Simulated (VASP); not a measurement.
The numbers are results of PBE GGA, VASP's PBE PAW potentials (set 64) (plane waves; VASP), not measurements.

Input for VASP

### POSCAR
```
Ru
1
    1.3595950304    -2.3548878277     0.0000000000
    1.3595950304     2.3548878277     0.0000000000
    0.0000000000     0.0000000000     4.2855853732
Ru
2
Direct
  0.3333330000   0.6666670000   0.2500000000
  0.6666670000   0.3333330000   0.7500000000
```

**KPOINTS**
```
Automatic mesh
0
Gamma
14 14 8
0 0 0
```

### INCAR
```
SYSTEM = Ru
PREC = Accurate
ENCUT = 480
EDIFF = 1E-7
NELM = 100
ALGO = Normal
LREAL = .FALSE.
LASPH = .TRUE.
ISMEAR = 1
SIGMA = 0.1
GGA = PE
LMAXMIX = 4
LWAVE = .FALSE.
LCHARG = .FALSE.
ISIF = 3
IBRION = 2
NSW = 40
EDIFFG = -0.01
PSTRESS = 10
```

POTCAR, in this order: Ru_pv (PBE.64 set). Program: vasp_std.

**Question.** Estimate the energy per atom (σ→0, without the PV term), band gap (on the k-mesh).

**Answer.** 
```yaml
energy per atom (σ→0): -9.231 eV/atom
band gap (on the k-mesh): none (metal, semimetal or under 0.01 eV)
```

### OSZICAR
```
...
DAV:   6    -0.185539694613E+02    0.12666E+01   -0.34320E+00  4362   0.194E+01    0.448E+00
DAV:   7    -0.184706784473E+02    0.83291E-01   -0.26239E-01  4430   0.484E+00    0.108E+00
DAV:   8    -0.184625231291E+02    0.81553E-02   -0.68544E-03  4490   0.984E-01    0.204E-01
DAV:   9    -0.184624820202E+02    0.41109E-04   -0.54647E-04  5456   0.250E-01    0.483E-02
DAV:  10    -0.184624888228E+02   -0.68025E-05   -0.19327E-05  4774   0.453E-02    0.189E-02
DAV:  11    -0.184624946596E+02   -0.58368E-05   -0.13608E-06  4672   0.106E-02    0.264E-03
DAV:  12    -0.184624946219E+02    0.37729E-07   -0.44153E-08  2562   0.171E-03
   1 F= -.18291214E+02 E0= -.18290745E+02  d E =-.182912E+02
```

The compound is Ru in the hcp structure. It was relaxed first under an external pressure of 1 GPa. With PSTRESS set, F and E0 in the last line of OSZICAR include the PV term, while the energies in the DAV lines don't.
